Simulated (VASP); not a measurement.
# Ti3Nb (Pm-3m) in VASP: further runs, part 2 of 2

VASP 6.6.1. Earlier steps stand in the parts before.

### Step 3. Single point, PBEsol+D3(BJ)

This run uses another cell than the first one, of 17.80 Å³/atom, 1.090 times its volume.

Input file INCAR:

```
SYSTEM = Ti3Nb
  ALGO = Normal
  EDIFF = 1E-6
  ENCUT = 500
  GGA = PS
  GGA_COMPAT = .False.
  ISIF = 2
  ISMEAR = 1
  IVDW = 12
  LASPH = .True.
  LCHARG = .True.
  LELF = .True.
  LREAL = .False.
  LVHAR = .True.
  LWAVE = .False.
  NBANDS = 32
  NELM = 120
  PREC = Accurate
  SIGMA = 0.05
```

Input file KPOINTS:

```
k-points
0
Gamma
  6 6 6
  0 0 0
```

Input file POSCAR:

```
Ti3Nb
1.0
    4.1450000000      0.0000000000      0.0000000000
    0.0000000000      4.1450000000      0.0000000000
    0.0000000000      0.0000000000      4.1450000000
Nb Ti
1 3
Direct
    0.0000000000      0.0000000000      0.0000000000
    0.0000000000      0.5000000000      0.5000000000
    0.5000000000      0.0000000000      0.5000000000
    0.5000000000      0.5000000000      0.0000000000
```

Potentials or basis: VASP PAW PBE potentials, release 64 (Nb_sv, Ti_sv).

The run is started by

```console
$ cat potpaw_PBE.64/Nb_sv/POTCAR potpaw_PBE.64/Ti_sv/POTCAR > POTCAR
$ mpirun -np 1 vasp_std > vasp.out
```

OUTCAR:

```text
SYSTEM = Ti3Nb
   EDIFF = 1E-6
   ENCUT = 500
   GGA = PS
   ISIF = 2
   ISMEAR = 1
   IVDW = 12
   LASPH = .True.
   LREAL = .False.
   NELM = 120
   PREC = Accurate
 IVDW          = 12

 ion  position               nearest neighbor table
   1  0.000  0.000  0.000-   2 2.93   3 2.93   4 2.93   2 2.93   3 2.93   2 2.93   4 2.93   2 2.93
                             3 2.93   4 2.93   3 2.93   4 2.93
   2  0.000  0.500  0.500-   1 2.93   1 2.93   1 2.93   1 2.93
   3  0.500  0.000  0.500-   1 2.93   1 2.93   1 2.93   1 2.93
   4  0.500  0.500  0.000-   1 2.93   1 2.93   1 2.93   1 2.93

  LATTYP: Found a simple cubic cell.
 ALAT       =     4.1450000000

  Lattice vectors:

 A1 = (   4.1450000000,   0.0000000000,   0.0000000000)
 A2 = (   0.0000000000,   4.1450000000,   0.0000000000)
 A3 = (   0.0000000000,   0.0000000000,   4.1450000000)

Analysis of symmetry for initial positions (statically):
=====================================================================
 Subroutine PRICEL returns:
 Original cell was already a primitive cell.

 Routine SETGRP: Setting up the symmetry group for a
[... 166 lines left out ...]

 E-fermi :   8.8030     XC(G=0): -11.8242

 val. band max:        8.7869123016   @ k =   0.3333   0.3333   0.1667
 cond. band min:       8.8206988597   @ k =   0.5000   0.5000   0.3333
 fundamental gap:      0.0337865581
 Fermi energy:         8.8029701905

 k-point     1 :       0.0000    0.0000    0.0000
  band No.  band energies     occupation
      1     -47.7797      2.00000
      2     -47.6639      2.00000
      3     -47.6639      2.00000
      4     -45.5686      2.00000
      5     -24.3001      2.00000
      6     -24.3001      2.00000
[... 689 lines left out ...]
     31       9.6813     -0.00000
     32       9.6813     -0.00000

------------------------ aborting loop because EDIFF is reached ----------------------------------------

 Edisp (eV)   -2.50513

 E8    (eV) :    -1.7603

  FORCE on cell =-STRESS in cart. coord.  units (eV):
  Direction    XX          YY          ZZ          XY          YZ          ZX
  --------------------------------------------------------------------------------------
  -------------------------------------------------------------------------------------
  Total      -5.35620    -5.35620    -5.35620     0.00000    -0.00000     0.00000
  in kB    -120.50196  -120.50196  -120.50196     0.00000    -0.00000     0.00000
  external pressure =     -120.50 kB  Pullay stress =        0.00 kB

 VOLUME and BASIS-vectors are now :
 -----------------------------------------------------------------------------
  energy-cutoff  :      500.00
  volume of cell :       71.22
      direct lattice vectors                 reciprocal lattice vectors
     4.145000000  0.000000000  0.000000000     0.241254524  0.000000000  0.000000000
     0.000000000  4.145000000  0.000000000     0.000000000  0.241254524  0.000000000
     0.000000000  0.000000000  4.145000000     0.000000000  0.000000000  0.241254524

 POSITION                                       TOTAL-FORCE (eV/Angst)
 -----------------------------------------------------------------------------------
      0.00000      0.00000      0.00000         0.000000      0.000000      0.000000
      0.00000      2.07250      2.07250         0.000000      0.000000      0.000000
      2.07250      0.00000      2.07250         0.000000      0.000000      0.000000
      2.07250      2.07250      0.00000         0.000000      0.000000      0.000000
 -----------------------------------------------------------------------------------
    total drift:                                0.000000      0.000000     -0.000000

  FREE ENERGIE OF THE ION-ELECTRON SYSTEM (eV)
  ---------------------------------------------------
  free  energy   TOTEN  =       -38.0658375380 eV

  energy  without entropy=      -38.0660137458  energy(sigma->0) =      -38.06589627
```

OSZICAR:

```text
N       E                     dE             d eps       ncg     rms          rms(c)
DAV:   1     0.668819027290E+03    0.66882E+03   -0.24064E+04  1280   0.179E+03
DAV:   2     0.427875932789E+02   -0.62603E+03   -0.61240E+03  1288   0.583E+02
DAV:   3    -0.321899698116E+02   -0.74978E+02   -0.71705E+02  2152   0.176E+02
DAV:   4    -0.396365921670E+02   -0.74466E+01   -0.72795E+01  1976   0.529E+01
DAV:   5    -0.401334496089E+02   -0.49686E+00   -0.49532E+00  2000   0.126E+01    0.171E+01
DAV:   6    -0.367346538932E+02    0.33988E+01   -0.29645E+01  1760   0.451E+01    0.728E+00
DAV:   7    -0.357472174034E+02    0.98744E+00   -0.11582E+01  2080   0.164E+01    0.412E+00
DAV:   8    -0.355308038726E+02    0.21641E+00   -0.17090E+00  1696   0.850E+00    0.206E+00
DAV:   9    -0.355565586561E+02   -0.25755E-01   -0.21620E-01  1952   0.358E+00    0.553E-01
DAV:  10    -0.355609411045E+02   -0.43824E-02   -0.18706E-02  1736   0.863E-01    0.193E-01
DAV:  11    -0.355607474154E+02    0.19369E-03   -0.25182E-03  1784   0.312E-01    0.749E-02
DAV:  12    -0.355607177335E+02    0.29682E-04   -0.52378E-04  1776   0.167E-01    0.174E-02
DAV:  13    -0.355607105432E+02    0.71902E-05   -0.53805E-05  2104   0.405E-02    0.122E-02
DAV:  14    -0.355607105753E+02   -0.32053E-07   -0.80155E-06  1456   0.262E-02
   1 F= -.38065838E+02 E0= -.38065896E+02  d E =0.176208E-03
```

Wall time 45 s (1 thread of AMD EPYC 7R43 (Zen 3), shared host); peak memory 0.16 GiB.

Results:

* Free energy: -38.0658 eV
* Pressure: -12.1 GPa
* Dispersion energy per atom: -0.626 eV

Levels at points of the mesh, in eV from the Fermi level:
```csv
k point,band 22,band 23,band 24,band 25,band 26,band 27
"(0.00, 0.00, 0.00)",-2.18,-2.18,0.66,0.66,0.66,2.41
"(0.50, 0.00, 0.00)",-0.91,-0.91,-0.68,-0.35,-0.35,0.93
"(0.50, 0.50, 0.00)",-0.87,-0.62,-0.46,-0.31,-0.23,-0.13
"(0.50, 0.50, 0.50)",0.31,0.46,0.54,0.54,0.54,0.61
```

Caveat: three body term missing; the PAW data sets were made with another functional, which shifts forces and pressure a little; pairwise dispersion overbinds metals, which lowers pressure and volume.
